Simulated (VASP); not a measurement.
```yaml
crystal:
  lattice:
    - [0.00000, 3.38670, 3.38670]
    - [3.38670, 0.00000, 3.38670]
    - [3.38670, 3.38670, 0.00000]
  atoms:
    - { symbol: Mg, position: [0.25000, 0.25000, 0.25000] }
    - { symbol: Mg, position: [0.75000, 0.75000, 0.75000] }
    - { symbol: Sn, position: [0.00000, 0.00000, 0.00000] }
```

Level of theory: vdW-DF2, VASP's PBE PAW potentials (set 64) (plane waves; VASP). Settings: 520 eV cut-off, 8×8×8 Γ-centred mesh, first-order Methfessel-Paxton smearing of 0.10 eV, potentials Mg Sn_d.

### Question
Give the stress tensor in GPa (positive for a compressed cell).

### Answer

```
2.39  0.00  0.00
0.00  2.39  0.00
0.00  0.00  2.39
```
The pressure is its mean diagonal, 2.39 GPa.

The compound is Mg2Sn in the antifluorite structure. This cell is one point of a volume scan, at 0.94 of the reference volume.
